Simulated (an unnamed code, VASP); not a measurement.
**W2CO2: VASP beside the unnamed code**

Aim: how closely do two programs agree when they are given the same cell, functional and k mesh? Of the first pair: The structure shown is the start of the unnamed-code relaxation below; VASP solves that cell, so the two are compared at the walk's first step.

Main program and level: unnamed code; plane waves, with VASP 6.6.1 beside it; PBE.

### 1. The starting structure

The cell holds 5 atoms: 1 C, 2 W and 2 O. Its edges and angles: a = 2.900 Å, b = 2.900 Å, c = 32.600 Å, α = 90.0°, β = 90.0°, γ = 120.0°. Vacuum lies along c. The height across the vacuum is the one that the program set for its solve, not the one typed.

### 2. The unnamed code: relaxation, PBE

The unnamed code runs on its default PAW (the set named soft_2) files.

The two programs are compared at the cell with which this relaxation starts, whose forces are those of its first step.

File input.yaml:

```yaml
crystal:
  lattice:
    - [2.9, 0.0, 0.0]
    - [-1.45, 2.51147, 0.0]
    - [0.0, 0.0, 20.0]
  atoms:
    - { symbol: C, position: [0.0, 0.0, 0.5] }
    - { symbol: W, position: [0.333333, 0.666667, 0.56] }
    - { symbol: W, position: [0.666667, 0.333333, 0.44] }
    - { symbol: O, position: [0.666667, 0.333333, 0.61] }
    - { symbol: O, position: [0.333333, 0.666667, 0.39] }
  periodic: [true, true, false]
kpoints:
  mp_grid: { grid: [9, 9, 1] }
hamiltonian:
  xc: pbe
scf:
  occupations: { method: gaussian, width: 0.1 }
output:
  forces: true
  stress: true
  eigenvalues: true
relax:
  adjacent_minimum: "off"
  f_tol: 0.05
  max_steps: 80
  cell: { stress_2d_tol: 0.02 }
```

The run is started by

```console
> dft run input.yaml --threads 8 --pin off --max-ram 14336MiB --backend cpu --events-out ev --progress --plain --runs-dir out
```

Numbers of over 12 decimals in the logs are rounded to 6 here.

Log:

```text
Warning: crystal.periodic: the lattice vector that does not repeat stood 0.000° off the slab's normal, 20.000 Å along it as the deck builds it. The run solves the slab on a vector along the normal, 32.600 Å long, with every atom where it was (on the deck's vector they left 15.60 Å outside them, and the widest stretch free of ions among them is 1.20 Å). A fractional position that the run reports is one of the run's ce [...]
[...]
basis re-selected at this cell: Δ(F+E_penalty+E_count) = -6.168e-2 eV, ΔP = +1.267 N/m vs the last step (what re-selecting the basis moved, of the pressure what is left beyond the Pulay correction that the steps carried, after the strain that the cell walked since its last selection, with what the two solves' SCF thresholds leave and, on support functions, any second-order correction that the steps lacked; it is no measure of the basis error at this ecutwfc). The dense FFT grid was sized anew with the basis: this SCF ran on 24×24×225 points, the steps before it on 20×20×225, so part of this shift can come from that change (see relax.cell in the input reference). [rest of the remark cut]
Crystal: 5 atoms, lattice volume = 273.302 Å³
Basis set: ecut = 420 eV, 5317 PW (Γ), exchange–correlation on 48×48×450 points (8 copies of the dense FFT grid, shifted against one another)
iter 1 solved again at ethr=1.54e-6 eV; its pass at ethr=3.10e-3 eV (dr2=6.80e-4 eV) is discarded
SCF iter   1: F=—  HF=-22154.795552 eV  |F-HF|=—  |Δ(HF+E_count)|=         —  Δρ=4.67e-4  dr2=6.44e-4  ethr=1.54e-6  ⟨swp⟩=5.3  Hψ=2961  notcnv=0
preconditioner: auto → LDOS  [insulator: Δε(μ)=0.230 eV  Ē_g=9.322 eV  σ=0.100 eV  W_gap=0.62  n_scr=20 (ndim 8)  ℏωp=11.9 eV  f_vac=0.778  D(μ)=1.26/eV (n_scr^D=8)  ε∞_Penn≈2.6  β→1.0]
SCF iter   2: F=—  HF=-22154.795425 eV  |F-HF|=—  |Δ(HF+E_count)|=   1.27e-4  Δρ=2.15e-4  dr2=1.28e-4  ethr=1.46e-6  ⟨swp⟩=2.9  Hψ=580  notcnv=0
SCF iter   3: F=—  HF=-22154.795468 eV  |F-HF|=—  |Δ(HF+E_count)|=   4.25e-5  Δρ=4.69e-5  dr2=6.10e-6  ethr=2.90e-7  ⟨swp⟩=3.2  Hψ=648  notcnv=0
SCF iter   4: F=-22154.795468 eV  HF=-22154.795468 eV  |F-HF|=2.57e-7  |Δ(HF+E_count)|=   1.70e-7  Δρ=1.04e-5  dr2=1.48e-7  ethr=1.14e-9  ⟨swp⟩=11.8  Hψ=2732  notcnv=0
SCF 8 converged in 4 iterations: F = -22154.795468 eV  dr2 = 1.48e-7
relax step   8: F+E_penalty+E_count = -22154.79546816 eV  Δ(F+E_penalty+E_count) = -7.980e-4 eV  max|allowed force component| = 2.253e-3 eV/Å  Δτ_max = 0.0056 Å  P = +0.127 N/m  Ω = 273.302 Å³  energy of the carried Pulay correction = -1.156e-3 eV  fix = [c, alpha, beta]  reactions: c +0.000 N/m  (4 SCF iters, dr2 threshold 5.00e-7 eV, accepted)
[...]
relax step   9: F+E_penalty+E_count = -22154.79536301 eV  Δ(F+E_penalty+E_count) = +1.051e-4 eV  max|allowed force component| = 4.405e-4 eV/Å  Δτ_max = 0.0004 Å  P = +0.002 N/m  Ω = 273.458 Å³  energy of the carried Pulay correction = -1.280e-3 eV  fix = [c, alpha, beta]  reactions: c +0.000 N/m  (4 SCF iters, dr2 threshold 1.95e-8 eV, accepted)
[...]
relax step  10: F+E_penalty+E_count = -22154.79662109 eV  Δ(F+E_penalty+E_count) = -1.258e-3 eV  max|allowed force component| = 2.524e-4 eV/Å  Δτ_max = 0.0000 Å  P = +0.010 N/m  Ω = 273.458 Å³  fix = [c, alpha, beta]  reactions: c +0.000 N/m  stress off target by 9.80e-3 N/m on what of the cell is left free  SCF on the basis re-selected at this cell (its energy is not comparable with the rows above)  (6 SCF iters)
basis re-selected at this cell: Δ(F+E_penalty+E_count) = -1.258e-3 eV, ΔP = +0.008 N/m vs the last step (what re-selecting the basis moved, of the pressure what is left beyond the Pulay correction that the steps carried, after the strain that the cell walked since its last selection, with what the two solves' SCF thresholds leave and, on support functions, any second-order correction that the steps lacked; it is no m [...]
SCF converged after 6 iterations
Free energy (F): -22154.796621 eV
Harris-Foulkes:  -22154.796621 eV  (|F-HF|=5.09e-11)
Internal energy: -22154.790338 eV  (E = F + TS)
E sigma→0 (E₀):  -22154.793480 eV
Entropy (-TS):   -0.006283 eV (-1.257 meV/atom)
Fermi energy:    -5.868542 eV
--- Per-component energies (eV) ---
  E_band       = -1253.896682
  E_kinetic    = 1341.852194
  E_local      = -135307.177678  (includes V_loc(G=0)·N_el)
  E_nonlocal   = 121.811163
  E_hartree    = 66821.050990
  E_xc         = -730.001615
  E_vxc        = -726.042929  (∫ρ·V_xc dr)
  E_paw        = -17538.914267  (= ΣΔE_a)
  E_vpaw       = -326.446119  (= ΣTr[D̂ρ^β])
  E_aug_tail   = 0.004700  (compensation charges beyond the density's cutoff)
  E_ewald      = 63136.584174
  E_smearing   = -0.006283  (= −TS)
  E_closure    = 0.000000  (closes the sum)
  Σ components = -22154.796621   (vs F -22154.796621, Δ=0.00e0)
--- Forces (eV/Å), atoms counted from 1 ---
  atom   1  C     -0.00000000     0.00000000     0.00000000
  atom   2  W      0.00000000     0.00000000     0.00021097
  atom   3  W     -0.00000000    -0.00000000    -0.00021097
  atom   4  O     -0.00000000    -0.00000000    -0.00025243
  atom   5  O      0.00000000     0.00000000     0.00025243
  max |Σ_I F_I| component: 1.39e-17 eV/Å
--- 2D stress c σ (N/m, compression-positive) ---
        0.009796       0.000000       0.000000
        0.000000       0.009796      -0.000000
        0.000000      -0.000000       0.000000
  P = ½ c Tr σ = 0.0098 N/m
--- Band table (eV; the first three rows and the last of 12) ---
  k-point 0: bands = ["-81.5600", "-81.5014", "-46.1519", "-45.6539", "-45.6539", "-45.5681", "-45.5516", "-45.5516", "-25.6371", "-25.3815", "-19.7211", "-14.6514", "-13.3690", "-13.3690", "-11.3948", "-11.3948", "-10.9290", "-8.7784", "-8.6944", "-8.6944", "-8.4529", "-8.4529", "-6.6593", "-5.1680", "-5.1680", "-4.4383", "-3.7705"]
  k-point 1: bands = ["-81.5556", "-81.5001", "-46.1355", "-45.7375", "-45.6743", "-45.5992", "-45.5559", "-45.5453", "-25.5311", "-25.3259", "-19.7331", "-14.4342", "-13.3699", "-13.2040", "-11.7597", "-11.3164", "-10.6856", "-9.9789", "-9.5631", "-8.6410", "-8.0396", "-7.5611", "-6.4573", "-5.0105", "-4.9613", "-4.1741", "-3.9166"]
  k-point 2: bands = ["-81.5440", "-81.4973", "-46.1028", "-45.8980", "-45.7220", "-45.7040", "-45.5705", "-45.5408", "-25.2976", "-25.2008", "-19.6662", "-13.9699", "-13.3167", "-12.8468", "-12.2414", "-11.3178", "-11.2406", "-10.2960", "-10.0765", "-9.0631", "-8.2217", "-6.7997", "-5.7886", "-4.8358", "-4.3187", "-3.8891", "-3.5864"]
  k-point 11: bands = ["-81.5034", "-81.5034", "-46.0603", "-46.0603", "-46.0453", "-45.7875", "-45.6345", "-45.6345", "-24.9307", "-24.9307", "-18.9357", "-13.6558", "-13.6558", "-12.4456", "-12.3186", "-11.5102", "-10.8533", "-10.8533", "-10.4128", "-10.4128", "-6.5711", "-6.4868", "-6.4868", "-4.0280", "-4.0280", "-3.3182", "-1.4433"]
--- Relaxed structure (8 steps of the walk, 8 accepted, 2 SCFs on fresh bases) ---
  F+E_penalty+E_count = -22154.79662109 eV   max|allowed force component| = 2.524e-4 eV/Å   (the final SCF, on the basis selected at the relaxed cell)
  cell:  # Å, volume = 273.4578 Å³
    - [3.112226, 0.0, 0]
    - [-1.556113, 2.695266, 0]
    - [0, 0, 32.6]
  atoms:
    - { symbol: C, position: [0, 0, 0.306748] }
    - { symbol: W, position: [0.333333, 0.666667, 0.340585] }
    - { symbol: W, position: [0.666667, 0.333333, 0.272912] }
    - { symbol: O, position: [0.666667, 0.333333, 0.375454] }
    - { symbol: O, position: [0.333333, 0.666667, 0.238043] }
```

It took 9.3 s on 8 threads of Arm Neoverse V2, shared host; peak memory 0.79 GiB.

### 3. VASP: single point, PBE, start cell, pair 1

The same cell, functional, mesh and smearing now go to VASP, with its own data sets.

Lines of VASP's logs that name or quote its potential files are left out.

File INCAR:

```
SYSTEM = W2CO2
PREC = Accurate
ENCUT = 520
EDIFF = 1E-06
NELM = 120
ISMEAR = 0
SIGMA = 0.1
LREAL = .FALSE.
ALGO = Normal
GGA = PE
NBANDS = 20
LASPH = .TRUE.
LORBIT = 11
LWAVE = .FALSE.
LCHARG = .FALSE.
ISIF = 2
LDIPOL = .TRUE.
IDIPOL = 3
DIPOL = 0.5 0.5 0.307
LVHAR = .TRUE.
GGA_COMPAT = .FALSE.
NELMDL = -8
KPAR = 2
```

File POSCAR:

```
W2CO2
1.0
    2.8999980000      0.0000000000      0.0000000000
   -1.4499990000      2.5114720000      0.0000000000
    0.0000000000      0.0000000000     32.6000000000
C W O
1 2 2
Direct
    0.0000000000      0.0000000000      0.3067484663
    0.3333333997      0.6666667994      0.3435582822
    0.6666666003      0.3333332006      0.2699386503
    0.6666666003      0.3333332006      0.3742331288
    0.3333333997      0.6666667994      0.2392638037
```

File KPOINTS:

```
Automatic mesh
0
Gamma
9 9 1
0 0 0
```

Potentials, in the order of the species: C, W and O (PBE family, release 64).

The run is started by

```console
> mpirun -np 2 vasp_std
```

Log:

```text
[banner, memory and clock lines left out]
running    2 mpi-ranks, on    1 nodes
 distrk:  each k-point on    1 cores,    2 groups
 distr:  one band on    1 cores,    1 groups

 POSCAR found type information on POSCAR C W O
 POSCAR found :  3 types and       5 ions
 LDA part: xc-table for (Slater+PW92), standard interpolation
 POSCAR, INCAR and KPOINTS ok, starting setup
 FFT: planning ... GRIDC
 FFT: planning ... GRID_SOFT
 FFT: planning ... GRID
 WAVECAR not read
 entering main loop
       N       E                     dE             d eps       ncg     rms          rms(c)
DAV:   1     0.265827256281E+03    0.26583E+03   -0.10997E+04   488   0.108E+03
DAV:   2    -0.181294557037E+02   -0.28396E+03   -0.27067E+03   708   0.272E+02
DAV:   3    -0.550387105924E+02   -0.36909E+02   -0.36125E+02   572   0.114E+02
DAV:   4    -0.563359077614E+02   -0.12972E+01   -0.12759E+01   680   0.226E+01
DAV:   5    -0.563577490610E+02   -0.21841E-01   -0.21730E-01   656   0.255E+00
DAV:   6    -0.563582008982E+02   -0.45184E-03   -0.45154E-03   664   0.375E-01
DAV:   7    -0.563582151889E+02   -0.14291E-04   -0.14289E-04   652   0.591E-02
DAV:   8    -0.563582157571E+02   -0.56819E-06   -0.56806E-06   660   0.116E-02    0.676E+01
DAV:   9    -0.475601393853E+02    0.87981E+01   -0.43921E+01   584   0.420E+01    0.258E+01
DAV:  10    -0.473725597416E+02    0.18758E+00   -0.30905E+00   572   0.157E+01    0.141E+01
DAV:  11    -0.472240736886E+02    0.14849E+00   -0.58364E-01   636   0.738E+00    0.758E-01
DAV:  12    -0.472256766273E+02   -0.16029E-02   -0.63064E-02   560   0.203E+00    0.594E-01
DAV:  13    -0.472252344222E+02    0.44221E-03   -0.46328E-03   656   0.478E-01    0.266E-01
DAV:  14    -0.472246917641E+02    0.54266E-03   -0.16197E-03   648   0.229E-01    0.230E-01
[...]
DAV:  19    -0.472253009916E+02   -0.11459E-03   -0.12316E-05   640   0.218E-02    0.153E-02
DAV:  20    -0.472253635644E+02   -0.62573E-04   -0.18447E-06   476   0.746E-03    0.248E-03
DAV:  21    -0.472253968380E+02   -0.33274E-04   -0.19712E-06   496   0.539E-03    0.147E-03
DAV:  22    -0.472254135957E+02   -0.16758E-04   -0.71981E-07   408   0.410E-03    0.148E-03
DAV:  23    -0.472254181774E+02   -0.45817E-05   -0.12384E-07   376   0.187E-03    0.147E-03
DAV:  24    -0.472254210075E+02   -0.28301E-05   -0.14143E-07   392   0.119E-03    0.762E-04
DAV:  25    -0.472254225681E+02   -0.15607E-05   -0.60017E-08   356   0.115E-03    0.354E-04
DAV:  26    -0.472254230458E+02   -0.47761E-06   -0.36386E-08   356   0.760E-04
   1 F= -.47225423E+02 E0= -.47215158E+02  d E =-.205311E-01
```

From OUTCAR (step 3):

```text
ion  position               nearest neighbor table
   1  0.000  0.000  0.307-   2 2.06   2 2.06   3 2.06   3 2.06   2 2.06   3 2.06
   2  0.333  0.667  0.344-   4 1.95   4 1.95   4 1.95   1 2.06   1 2.06   1 2.06   3 2.93   3 2.93
                             3 2.93
   3  0.667  0.333  0.270-   5 1.95   5 1.95   5 1.95   1 2.06   1 2.06   1 2.06   2 2.93   2 2.93
                             2 2.93
   4  0.667  0.333  0.374-   2 1.95   2 1.95   2 1.95
   5  0.333  0.667  0.239-   3 1.95   3 1.95   3 1.95

  LATTYP: Found a hexagonal cell.
 ALAT       =     2.8999980000
 C/A-ratio  =    11.2413870630

 Subroutine GETGRP returns: Found 12 space group operations
 (whereof  6 operations were pure point group operations)

The static configuration has the point symmetry C_3v.
 The point group associated with its full space group is D_3d.

 Found     12 irreducible k-points:

   k-points           NKPTS =     12   k-points in BZ     NKDIM =     12   number of bands    NBANDS=     20

   dimension x,y,z NGX =    24 NGY =   24 NGZ =  250
   dimension x,y,z NGXF=    48 NGYF=   48 NGZF=  500

   ENCUT  =  520.0 eV  38.22 Ry    6.18 a.u.   5.39  5.39 60.61*2*pi/ulx,y,z

   NELECT =      28.0000    total number of electrons

 k-points in reciprocal lattice and weights: Automatic mesh
   0.00000000  0.00000000  0.00000000       0.012
   0.11111111  0.00000000  0.00000000       0.074
   0.22222222  0.00000000  0.00000000       0.074
   0.33333333  0.00000000  0.00000000       0.074
   0.44444444  0.00000000  0.00000000       0.074
   0.11111111  0.11111111  0.00000000       0.074
   0.22222222  0.11111111  0.00000000       0.148
   0.33333333  0.11111111  0.00000000       0.148
   0.44444444  0.11111111  0.00000000       0.074
   0.22222222  0.22222222  0.00000000       0.074
   0.33333333  0.22222222  0.00000000       0.148
   0.33333333  0.33333333  0.00000000       0.025

 dipolmoment           0.000000      0.000000      0.000001 electrons x Angstroem

 average (electrostatic) potential at core
       1 -57.7499       2 -49.1318       3 -49.1318       4 -79.5494       5 -79.5494

 E-fermi :  -1.6992

 k-point     1 :       0.0000    0.0000    0.0000
  band No.  band energies     occupation
    ...
     13      -4.1355      2.00000
     14      -4.1355      2.00000
     15      -2.8823      2.00000
     16      -1.8093      1.88044
     17      -1.8093      1.88044
     18       0.1342      0.00000
     19       0.8404      0.00000
     20       0.8404      0.00000

 k-point     2 :       0.1111    0.0000    0.0000
  band No.  band energies     occupation
    ...
     11      -5.9112      2.00000
     12      -5.6718      2.00000
     13      -3.9762      2.00000
     14      -3.1875      2.00000
     15      -2.4751      2.00000
     16      -1.5385      0.02304
     17      -1.5153      0.00930
     18       0.0743      0.00000
     19       0.7154      0.00000
     20       1.0054      0.00000

 k-point     3 :       0.2222    0.0000    0.0000
  band No.  band energies     occupation
    ...
     10      -8.2702      2.00000
     11      -6.6469      2.00000
     12      -6.0188      2.00000
     13      -4.3626      2.00000
     14      -2.4492      2.00000
     15      -1.6489      0.47677
     16      -1.0965      0.00000
     17      -0.5230      0.00000
     18       0.3259      0.00000
     19       1.1350      0.00000
    ...

  Total       23.3751550     23.3751562     16.3677466      0.0000000      0.0000000      0.0000000
  in kB      157.7325931    157.7326008    110.4474862      0.0000000      0.0000000      0.0000000
  external PRESSURE =     141.9708933 kB  Pullay stress =       0.0000000 kB

  energy-cutoff  :      520.00
  volume of cell :      237.43
      direct lattice vectors                 reciprocal lattice vectors
     2.899998000  0.000000000  0.000000000     0.344827824  0.199086432  0.000000000
    -1.449999000  2.511472000  0.000000000     0.000000000  0.398172864  0.000000000
     0.000000000  0.000000000 32.600000000     0.000000000  0.000000000  0.030674847

 POSITION                                       TOTAL-FORCE (eV/Angst)
 -----------------------------------------------------------------------------------
      0.00000      0.00000     10.00000         0.000000      0.000000     -0.000000
      0.00000      1.67432     11.20000         0.000000     -0.000000     -3.075078
      1.45000      0.83716      8.80000        -0.000000      0.000000      3.075078
      1.45000      0.83716     12.20000        -0.000000      0.000000      5.414243
      0.00000      1.67432      7.80000         0.000000     -0.000000     -5.414243
 -----------------------------------------------------------------------------------
    total drift:                               -0.000000      0.000000      0.000006

  FREE ENERGIE OF THE ION-ELECTRON SYSTEM (eV)
  ---------------------------------------------------
  free  energy   TOTEN  =       -47.2254230458 eV

  energy  without entropy=      -47.2048919631  energy(sigma->0) =      -47.21515750

 vacuum level on the upper side and lower side of the slab         2.789         2.789

 total charge
# of ion       s       p       d       tot
------------------------------------------
    1        0.895   1.753   0.000   2.648
    2        0.663   1.034   4.655   6.352
    3        0.663   1.034   4.655   6.352
    4        1.576   3.556   0.000   5.132
    5        1.576   3.556   0.000   5.132
--------------------------------------------------
tot          5.374  10.933   9.311  25.617

[... 3 further parts left out ...]
```

The run ends at a pressure of 14.20 GPa, with forces up to 5.4 eV/Å.

### 4. Side by side

Known differences besides the potentials themselves: the unnamed code cuts the interaction across the vacuum, VASP repeats the sheet with a dipole correction (LDIPOL); the data sets hold 44 valence electrons in the unnamed code (on its default PAW (the set named soft_2) files) and 28 in VASP; the unnamed code takes its cutoff from its data sets, VASP runs at 520 eV. Total energies have different zeros and are not compared.

Forces (eV/Å; atoms numbered as in POSCAR):

| atom | unnamed code x, y, z | VASP x, y, z |
| --- | --- | --- |
| C1 | 0.000, 0.000, 0.000 | 0.000, 0.000, 0.000 |
| W2 | 0.000, 0.000, -2.988 | 0.000, 0.000, -3.075 |
| W3 | 0.000, 0.000, 2.988 | 0.000, 0.000, 3.075 |
| O4 | 0.000, 0.000, 5.115 | 0.000, 0.000, 5.414 |
| O5 | 0.000, 0.000, -5.115 | 0.000, 0.000, -5.414 |

The forces differ by 114 meV/Å r.m.s., which is 5.0 % of the r.m.s. force of 2.274 eV/Å (both taken over all components). Where the cell holds vacuum, a pressure given here is an average over it and none of the material.

### 5. The unnamed code: relaxation, PBE

This run makes the geometry at which the two programs are then compared.

The structure compared here is the end of the unnamed-code relaxation.

This is the run of step 2 again, met here at its other cell.

[end of part 1 of 2]

[Lines on the potential files, build, host, timing and source positions are cut from VASP's logs without a mark.]

[Logs are printed without paths, hosts, clocks, repeated set-up lines and the standing remarks that a program may print on its own settings, such as how far it seeks lower states.]

[Hosts, paths, dates, database ids (printed as entryN), source tags and the programs' standing remarks are cut or masked in the printed files.]

[VASP runs that did not converge can be left out without a line of their own.]
